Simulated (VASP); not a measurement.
Output of a VASP run:

File OSZICAR:
```
       N       E                     dE             d eps       ncg     rms          rms(c)
DAV:   1     0.251263432186E+03    0.25126E+03   -0.18160E+04   952   0.109E+03
DAV:   2    -0.133223165420E+02   -0.26459E+03   -0.25909E+03  1190   0.183E+02
DAV:   3    -0.369466421302E+02   -0.23624E+02   -0.23304E+02  1130   0.568E+01
DAV:   4    -0.377457828401E+02   -0.79914E+00   -0.79511E+00  1320   0.111E+01
DAV:   5    -0.377633053076E+02   -0.17522E-01   -0.17498E-01  1388   0.175E+00    0.135E+01
DAV:   6    -0.377135048877E+02    0.49800E-01   -0.98246E-02  1336   0.130E+00    0.854E+00
DAV:   7    -0.377044157968E+02    0.90891E-02   -0.14426E-01  1192   0.160E+00    0.880E-01
DAV:   8    -0.377030426731E+02    0.13731E-02   -0.14399E-02  1174   0.524E-01    0.315E-01
DAV:   9    -0.377031191057E+02   -0.76433E-04   -0.15284E-03  1292   0.146E-01    0.187E-01
DAV:  10    -0.377032266232E+02   -0.10752E-03   -0.24153E-04  1116   0.696E-02    0.755E-02
DAV:  11    -0.377032571956E+02   -0.30572E-04   -0.18273E-04  1266   0.567E-02    0.184E-02
DAV:  12    -0.377032611340E+02   -0.39383E-05   -0.29311E-05  1100   0.210E-02    0.208E-02
DAV:  13    -0.377032633323E+02   -0.21983E-05   -0.41148E-06  1014   0.879E-03    0.101E-02
DAV:  14    -0.377032631605E+02    0.17180E-06   -0.20299E-06   764   0.678E-03
   1 F= -.37703263E+02 E0= -.37703263E+02  d E =-.289230E-13
```

File OUTCAR:
```
------------------------ aborting loop because EDIFF is reached ----------------------------------------
  FORCE on cell =-STRESS in cart. coord.  units (eV):
  Direction    XX          YY          ZZ          XY          YZ          ZX
  --------------------------------------------------------------------------------------
  Total       -0.1924139      0.1330859     -0.1108329      0.0000000      0.0000000     -0.0376873
  in kB       -1.0097102      0.6983807     -0.5816058      0.0000000      0.0000000     -0.1977678
  external PRESSURE =      -0.2976451 kB  Pullay stress =       0.0000000 kB
  volume of cell :      305.32
      direct lattice vectors                 reciprocal lattice vectors
     7.453372907 -2.030990622 -0.103856309     0.067166905 -0.246185282  0.005969662
     7.453372907  2.030990622 -0.103856309     0.067166905  0.246185282  0.005969662
    -0.897412661  0.000000000 10.097126046     0.001381721  0.000000000  0.099160887
 POSITION                                       TOTAL-FORCE (eV/Angst)
 -----------------------------------------------------------------------------------
      0.34938      0.00000      2.88912         0.024527      0.000000      0.024282
     13.65996      0.00000      7.00029        -0.024527      0.000000     -0.024282
     11.36096      0.00000      3.24387         0.001799      0.000000      0.007486
      2.64837      0.00000      6.64555        -0.001799      0.000000     -0.007486
      5.49619      0.00000      0.23682        -0.010404      0.000000     -0.005629
      8.51315      0.00000      9.65260         0.010404      0.000000      0.005629
      8.91293      0.00000      4.31590         0.012012      0.000000     -0.019886
      5.09640      0.00000      5.57351        -0.012012      0.000000      0.019886
      2.93663      0.00000      1.38802        -0.018260      0.000000     -0.028838
     11.07270      0.00000      8.50139         0.018260      0.000000      0.028838
 -----------------------------------------------------------------------------------
    total drift:                               -0.000000      0.000000      0.000000
  FREE ENERGIE OF THE ION-ELECTRON SYSTEM (eV)
  ---------------------------------------------------
  free  energy   TOTEN  =       -37.7032631605 eV

  energy  without entropy=      -37.7032631605  energy(sigma->0) =      -37.70326316
```
(Selected blocks of OUTCAR.)

POSCAR:
```
Te3As2
1
    7.4533729065    -2.0309906224    -0.1038563090
    7.4533729065     2.0309906224    -0.1038563090
   -0.8974126614     0.0000000000    10.0971260457
Te As
6 4
Direct
  0.0407136080   0.0407136080   0.2869705347
  0.9592863920   0.9592863920   0.7130294653
  0.7824455584   0.7824455584   0.3373625208
  0.2175544416   0.2175544416   0.6626374792
  0.3705756539   0.3705756539   0.0310770774
  0.6294243461   0.6294243461   0.9689229226
  0.6244187117   0.6244187117   0.4402835543
  0.3755812883   0.3755812883   0.5597164457
  0.2055305127   0.2055305127   0.1416951215
  0.7944694873   0.7944694873   0.8583048785
```

**Question.** Write an INCAR and KPOINTS that could have produced this output.

**Answer.** This is not unique; one that fits is the input of the run itself, PBE GGA, plane waves, VASP's PBE PAW potentials (set 64).

KPOINTS:
```
kpoints
0
gamma
 4 4 2
```

INCAR:
```
# general
SYSTEM =Te3As2
PREC   =Accurate
ENCUT  =400   # plane-wave cut-off (eV)
LREAL  =.FALSE.   # projection in real space or not
LASPH  =.TRUE.   # aspherical one-centre terms

# electronic loop
EDIFF  =1E-6   # SCF stop (eV)
NELM   =100   # most electronic steps
ALGO   =Normal   # blocked Davidson
LMAXMIX=4

# smearing
ISMEAR =0
SIGMA  =0.05   # width (eV)

# functional
GGA    =PE   # PBE

# output
LWAVE  =.TRUE.
LCHARG =.FALSE.
```

POTCAR, in this order: Te As (PBE.64 set). Program: vasp_std.

Without a dispersion term in the relaxation, distances and binding between the weakly bound layers, chains or molecules are unreliable, and so is what depends on them.

The structure comes from a computed database's Te3As2 entry (C2/m); how it stands against other phases isn't given here. It was relaxed first.
